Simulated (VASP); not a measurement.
```
PbI2
1.0
    2.29418     1.32455    14.56460
   -2.29418     1.32455    14.56460
    0.00000    -2.64909    14.56460
Pb I
2 4
Direct
  0.00000   0.00000   0.00000
  0.50000   0.50000   0.50000
  0.87552   0.87552   0.87552
  0.12448   0.12448   0.12448
  0.70886   0.70886   0.70886
  0.29114   0.29114   0.29114
```

Computed with PBEsol GGA, VASP's PBE PAW potentials (set 64) (plane waves; VASP). Numerical set-up: 300 eV cut-off, 3×3×3 Γ-centred mesh, Fermi-Dirac smearing of 0.050 eV, potentials Pb_d I.

Unless said otherwise, spin-orbit coupling is left out, though it shifts the bands of the heavy elements here.

### Question
Predict the energy per atom (σ→0), band gap (on the k-mesh) with the smallest direct gap where there is one.

### Answer

- band gap (on the k-mesh) = 2.27 eV
- smallest direct gap (on the k-mesh) = 2.27 eV
- energy per atom (σ→0) = -3.109 eV/atom

The absolute energy has meaning only against runs of the same code, potentials and settings.

The structure comes from a computed database's PbI2 entry; how it stands against other phases isn't given here. The cell was not relaxed at this level. The k-mesh is coarse (spacing up to 0.53 per Å, 2π included), so the numbers may not be converged in it.
